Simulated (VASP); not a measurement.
These are PBEsol GGA, VASP's PBE PAW potentials (set 64) (plane waves; VASP 6.6.1) values and carry that method's errors.

Input for VASP

**KPOINTS**
```
k-points along high-symmetry lines
15
Line-mode
Reciprocal
  0.000000   0.000000   0.000000 ! GAMMA
  0.500000   0.000000   0.500000 ! X

  0.500000   0.000000   0.500000 ! X
  0.625000   0.250000   0.625000 ! U

  0.375000   0.375000   0.750000 ! K
  0.000000   0.000000   0.000000 ! GAMMA

  0.000000   0.000000   0.000000 ! GAMMA
  0.500000   0.500000   0.500000 ! L

  0.500000   0.500000   0.500000 ! L
  0.500000   0.250000   0.750000 ! W

  0.500000   0.250000   0.750000 ! W
  0.500000   0.000000   0.500000 ! X
```

POSCAR:
```
K
1
   -0.0000000000     3.2869199406     3.2869199406
    3.2869199406     0.0000000000     3.2869199406
    3.2869199406     3.2869199406     0.0000000000
K
1
Direct
  0.0000000000   0.0000000000   0.0000000000
```

### INCAR
```
LWAVE = .False.
LREAL = .False.   ! projection in real space or not
SYSTEM = K
SIGMA = 0.05   ! width (eV)
LASPH = .True.   ! aspherical one-centre terms
LCHARG = .False.
ISMEAR = 0
ALGO = Normal   ! blocked Davidson
LORBIT = 11   ! lm-projected
NELM = 100   ! most electronic steps
PREC = Accurate
ENCUT = 400
GGA = PS   ! PBEsol
EDIFF = 1E-7
ICHARG = 11   ! fixed density
```

POTCAR, in this order: K_sv (PBE.64 set). Program: vasp_std. Read from the step before: CHGCAR.

Output of the run:

File OUTCAR:
```
 ion  position               nearest neighbor table
   1  0.000  0.000  0.000-
  LATTYP: Found a face centered cubic cell.
 ALAT       =     6.5738398812
 Subroutine PRICEL returns:
 Original cell was already a primitive cell.
 Subroutine GETGRP returns: Found 48 space group operations
The static configuration has the point symmetry O_h .
The dynamic configuration has the point symmetry O_h .
 Subroutine INISYM returns: Found 48 space group operations
   k-points           NKPTS =     90   k-points in BZ     NKDIM =     90   number of bands    NBANDS=      8
   number of dos      NEDOS =    301   number of ions     NIONS =      1
   total plane-waves  NPLWV =  27000
   dimension x,y,z NGX =    30 NGY =   30 NGZ =   30
   dimension x,y,z NGXF=    60 NGYF=   60 NGZF=   60
   ions per type =               1
   PREC   = accura    normal or accurate (medium, high low for compatibility)
   ISTART =      0    job   : 0-new  1-cont  2-samecut
   ICHARG =     11    charge: 1-file 2-atom 10-const
   ISPIN  =      1    spin polarized calculation?
   LNONCOLLINEAR =      F non collinear calculations
   LSORBIT =      F    spin-orbit coupling
   INIWAV =      1    electr: 0-lowe 1-rand  2-diag
   ENCUT  =  400.0 eV  29.40 Ry    5.42 a.u.   7.58  7.58  7.58*2*pi/ulx,y,z
   NELM   =    100;   NELMIN=  2; NELMDL= -5     # of ELM steps
   EDIFF  = 0.1E-06   stopping-criterion for ELM
   LREAL  =      F    real-space projection
   NLSPLINE    = F    spline interpolate recip. space projectors
   LMAXMIX     =    2 max onsite mixed and CHGCAR
   VOSKOWN=      0    Vosko Wilk Nusair interpolation
   EDIFFG = 0.1E-05   stopping-criterion for IOM
   NSW    =      0    number of steps for IOM
   NBLOCK =      1;   KBLOCK =      1    inner block; outer block
   IBRION =     -1    ionic relax: 0-MD 1-quasi-New 2-CG
   NFREE  =      0    steps in history (QN), initial steepest desc. (CG)
   ISIF   =      2    stress and relaxation
   ISYM   =      2    0-nonsym 1-usesym 2-fastsym
   TEIN   =    0.0    initial temperature
   TEBEG  =    0.0;   TEEND  =   0.0 temperature during run
   SMASS  =  -3.00    Nose mass-parameter (am)
   PSTRESS=    0.0 pullay stress
   NELECT =       9.0000    total number of electrons
   EFERMI =   0.00;   METHOD = LEGACY
   ISMEAR =     0;   SIGMA  =   0.05  broadening in eV -4-tet -1-fermi 0-gaus
   IALGO  =     38    algorithm
   LDIAG  =      T    sub-space diagonalisation (order eigenvalues)
   IMIX   =      4    mixing-type and parameters
     AMIX     =   0.40;   BMIX     =  1.00
     AMIX_MAG =   1.60;   BMIX_MAG =  1.00
     AMIN     =   0.10
   GGA     = PS    functional components
   VOSKOWN =     0    Vosko Wilk Nusair interpolation
   LHFCALC =     F    Hartree Fock is set to
   LHFONE  =     F    Hartree Fock one center treatment
   AEXX    =    0.0000 exact exchange contribution
   IVDW    =     0    specifies the selected vdW correction
   LEPSILON=     F    determine dielectric tensor
   LRPA    =     F    only Hartree local field effects (RPA)
  energy-cutoff  :      400.00
  volume of cell :       71.02
      direct lattice vectors                 reciprocal lattice vectors
     0.000000000  3.286919941  3.286919941    -0.152118095  0.152118095  0.152118095
     3.286919941  0.000000000  3.286919941     0.152118095 -0.152118095  0.152118095
     3.286919941  3.286919941  0.000000000     0.152118095  0.152118095 -0.152118095
 k-point     1 :   0.0000 0.0000 0.0000  plane waves:    1243
 k-point     2 :   0.0357 0.0000 0.0357  plane waves:    1279
 k-point     3 :   0.0714 0.0000 0.0714  plane waves:    1299
 k-point     4 :   0.1071 0.0000 0.1071  plane waves:    1299
 k-point     5 :   0.1429 0.0000 0.1429  plane waves:    1307
 k-point     6 :   0.1786 0.0000 0.1786  plane waves:    1303
 k-point     7 :   0.2143 0.0000 0.2143  plane waves:    1307
 k-point     8 :   0.2500 0.0000 0.2500  plane waves:    1299
 k-point     9 :   0.2857 0.0000 0.2857  plane waves:    1283
 k-point    10 :   0.3214 0.0000 0.3214  plane waves:    1291
 k-point    11 :   0.3571 0.0000 0.3571  plane waves:    1291
...
```

### OSZICAR
```
       N       E                     dE             d eps       ncg     rms          rms(c)
DAV:   1     0.386151992014E+02    0.38615E+02   -0.33495E+03  1440   0.713E+02
DAV:   2    -0.303718540379E+00   -0.38919E+02   -0.38489E+02  1464   0.193E+02
DAV:   3    -0.135383966060E+01   -0.10501E+01   -0.10491E+01  2288   0.294E+01
DAV:   4    -0.137645005042E+01   -0.22610E-01   -0.22461E-01  2064   0.346E+00
DAV:   5    -0.137694740759E+01   -0.49736E-03   -0.49731E-03  2464   0.312E-01
DAV:   6    -0.137695636796E+01   -0.89604E-05   -0.89603E-05  2280   0.256E-02
DAV:   7    -0.137695640202E+01   -0.34066E-07   -0.34103E-07  2456   0.169E-03
   1 F= -.13769564E+01 E0= -.13766072E+01  d E =-.698325E-03
```

File OUTCAR:
```
 val. band max:        0.4006875115   @ k =   0.5000   0.4286   0.5714

 cond. band min:       0.4714039580   @ k =   0.5000   0.5000   0.5000



 k-point     1 :       0.0000    0.0000    0.0000
  band No.  band energies     occupation
      1     -32.0586      2.00000
      2     -15.5664      2.00000
      3     -15.5664      2.00000
      4     -15.5664      2.00000
      5      -2.3012      2.00000
      6       4.1544      0.00000
      7       4.1544      0.00000
      8       4.1544      0.00000

 k-point     2 :       0.0357    0.0000    0.0357
  band No.  band energies     occupation
      1     -32.0586      2.00000
      2     -15.5674      2.00000
      3     -15.5668      2.00000
      4     -15.5668      2.00000
      5      -2.2806      2.00000
      6       4.1059      0.00000
      7       4.1569      0.00000
      8       4.1569      0.00000

 k-point     3 :       0.0714    0.0000    0.0714
  band No.  band energies     occupation
      1     -32.0584      2.00000
      2     -15.5702      2.00000
      3     -15.5678      2.00000
      4     -15.5678      2.00000
      5      -2.2189      2.00000
      6       3.9736      0.00000
      7       4.1651      0.00000
      8       4.1651      0.00000

 k-point     4 :       0.1071    0.0000    0.1071
  band No.  band energies     occupation
      1     -32.0580      2.00000
      2     -15.5747      2.00000
      3     -15.5695      2.00000
      4     -15.5695      2.00000
      5      -2.1167      2.00000
      6       3.7865      0.00000
      7       4.1805      0.00000
      8       4.1805      0.00000

 k-point     5 :       0.1429    0.0000    0.1429
  band No.  band energies     occupation
      1     -32.0575      2.00000
      2     -15.5806      2.00000
      3     -15.5717      2.00000
      4     -15.5717      2.00000
      5      -1.9751      2.00000
      6       3.5724      0.00000
      7       4.2048      0.00000
      8       4.2050      0.00000
...
```

The density is held fixed in this step, so its total energy and stress have no physical meaning. The band edges in the log are only the highest filled and lowest empty levels among the k-points of the path, not a gap: with 9 electrons per cell and no spin polarisation, this crystal is a metal.

The structure was generated: K was put into the fcc type (Fm-3m), which need not be its known phase. It was relaxed first.
